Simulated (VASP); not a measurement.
These are PBE GGA, VASP's PBE PAW potentials (set 64) (plane waves; VASP 6.6.1) values and carry that method's errors.

Input for VASP

File POSCAR:
```
ZrO2
1
    0.0000000000     2.5591991735     2.5591991735
    2.5591991735     0.0000000000     2.5591991735
    2.5591991735     2.5591991735     0.0000000000
Zr O
1 2
Direct
  0.0000000000   0.0000000000   0.0000000000
  0.2500000000   0.2500000000   0.2500000000
  0.7206939574   0.7206939574   0.7793060426
```

### INCAR
```
! general
SYSTEM  = ZrO2
PREC    = Accurate
ENCUT   = 600   ! plane-wave cut-off (eV)
LREAL   = .FALSE.   ! projection in real space or not
LASPH   = .TRUE.

! electronic loop
EDIFF   = 1E-7   ! SCF stop (eV)
NELM    = 100   ! most electronic steps
ALGO    = Normal   ! blocked Davidson
LMAXMIX = 4

! smearing
ISMEAR  = 0   ! Gaussian
SIGMA   = 0.05

! functional
GGA     = PE

! ions
ISIF    = 2   ! forces and stress, cell fixed

! output
LWAVE   = .FALSE.
LCHARG  = .FALSE.
```

**KPOINTS**
```
Automatic mesh
0
Gamma
8 8 8
0 0 0
```

POTCAR, in this order: Zr_sv O (PBE.64 set). Program: vasp_std.

What VASP printed:

OSZICAR:
```
       N       E                     dE             d eps       ncg     rms          rms(c)
DAV:   1     0.212794814239E+03    0.21279E+03   -0.15873E+04  3040   0.172E+03
DAV:   2    -0.259811379001E+02   -0.23878E+03   -0.23449E+03  3968   0.408E+02
DAV:   3    -0.346157840775E+02   -0.86346E+01   -0.86266E+01  4512   0.806E+01
DAV:   4    -0.348517114936E+02   -0.23593E+00   -0.23588E+00  4376   0.974E+00
DAV:   5    -0.348549092187E+02   -0.31977E-02   -0.31977E-02  4056   0.990E-01    0.245E+01
DAV:   6    -0.285424431759E+02    0.63125E+01   -0.36769E+01  3424   0.472E+01    0.972E+00
DAV:   7    -0.284876789872E+02    0.54764E-01   -0.14704E+00  4216   0.100E+01    0.608E+00
DAV:   8    -0.284590273730E+02    0.28652E-01   -0.18051E-01  4184   0.444E+00    0.460E-01
DAV:   9    -0.284597846741E+02   -0.75730E-03   -0.15907E-02  4304   0.924E-01    0.336E-01
DAV:  10    -0.284609543107E+02   -0.11696E-02   -0.51330E-03  3528   0.729E-01    0.148E-01
DAV:  11    -0.284609562266E+02   -0.19159E-05   -0.14796E-03  4136   0.326E-01    0.121E-01
DAV:  12    -0.284609171703E+02    0.39056E-04   -0.24808E-04  3208   0.126E-01    0.464E-03
DAV:  13    -0.284609186618E+02   -0.14915E-05   -0.10071E-05  4144   0.242E-02    0.269E-03
DAV:  14    -0.284609190118E+02   -0.34998E-06   -0.13454E-06  3800   0.801E-03    0.240E-03
DAV:  15    -0.284609188966E+02    0.11523E-06   -0.14306E-07  3224   0.328E-03    0.233E-04
DAV:  16    -0.284609189088E+02   -0.12276E-07   -0.76076E-09  1904   0.856E-04
   1 F= -.28460919E+02 E0= -.28460919E+02  d E =-.237048E-20
```

OUTCAR:
```
------------------------ aborting loop because EDIFF is reached ----------------------------------------
  FORCE on cell =-STRESS in cart. coord.  units (eV):
  Direction    XX          YY          ZZ          XY          YZ          ZX
  --------------------------------------------------------------------------------------
  Total        0.1623313      0.1623313      0.5577542     -0.9373022      0.0000000      0.0000000
  in kB        7.7583711      7.7583711     26.6569932    -44.7968996      0.0000000      0.0000000
  external PRESSURE =      14.0579118 kB  Pullay stress =       0.0000000 kB
  volume of cell :       33.52
      direct lattice vectors                 reciprocal lattice vectors
     0.000000000  2.559199174  2.559199174    -0.195373617  0.195373617  0.195373617
     2.559199174  0.000000000  2.559199174     0.195373617 -0.195373617  0.195373617
     2.559199174  2.559199174  0.000000000     0.195373617  0.195373617 -0.195373617
 POSITION                                       TOTAL-FORCE (eV/Angst)
 -----------------------------------------------------------------------------------
      0.00000      0.00000      0.00000         0.000000      0.000000     -0.319580
      1.27960      1.27960      1.27960        -0.000000     -0.000000     -1.194443
      3.83880      3.83880      3.68880         0.000000      0.000000      1.514023
 -----------------------------------------------------------------------------------
    total drift:                               -0.000000     -0.000000      0.000149
  FREE ENERGIE OF THE ION-ELECTRON SYSTEM (eV)
  ---------------------------------------------------
  free  energy   TOTEN  =       -28.4609189088 eV

  energy  without entropy=      -28.4609189088  energy(sigma->0) =      -28.46091891
```
(Selected blocks of OUTCAR.)

OUTCAR:
```
 val. band max:        7.0628047487   @ k =   0.5000   0.5000   0.0000

 cond. band min:      10.3451646111   @ k =   0.0000   0.0000   0.0000


 Fermi energy:         7.3697989165

 k-point     1 :       0.0000    0.0000    0.0000
  band No.  band energies     occupation
      1     -41.1083      2.00000
      2     -18.9401      2.00000
      3     -18.9384      2.00000
      4     -18.9314      2.00000
      5     -11.1036      2.00000
      6      -8.5870      2.00000
      7       1.7563      2.00000
      8       1.8694      2.00000
      9       2.0877      2.00000
     10       6.3678      2.00000
     11       6.5002      2.00000
     12       6.5762      2.00000
     13      10.3452      0.00000
     14      10.4581      0.00000
     15      13.3696      0.00000
     16      15.7603      0.00000

 k-point     2 :       0.1250    0.0000    0.0000
  band No.  band energies     occupation
      1     -41.1018      2.00000
      2     -19.0455      2.00000
      3     -18.9494      2.00000
      4     -18.9462      2.00000
      5     -10.8730      2.00000
      6      -8.7464      2.00000
      7       1.9478      2.00000
      8       2.2308      2.00000
      9       2.2827      2.00000
     10       6.0870      2.00000
     11       6.1104      2.00000
     12       6.2864      2.00000
     13      10.6856      0.00000
     14      10.6967      0.00000
     15      13.7129      0.00000
     16      15.5302      0.00000

 k-point     3 :       0.0000    0.0000    0.1250
  band No.  band energies     occupation
      1     -41.1022      2.00000
      2     -19.0363      2.00000
      3     -18.9475      2.00000
      4     -18.9412      2.00000
      5     -10.9196      2.00000
      6      -8.7200      2.00000
      7       1.9030      2.00000
      8       2.0063      2.00000
      9       2.4394      2.00000
     10       6.0423      2.00000
     11       6.2730      2.00000
     12       6.3186      2.00000
     13      10.5631      0.00000
...
```

The compound is ZrO2 in the fluorite structure, the high-temperature cubic form, which is unstable at 0 K; the monoclinic form is the stable one. This cell was strained or had an atom moved on purpose.
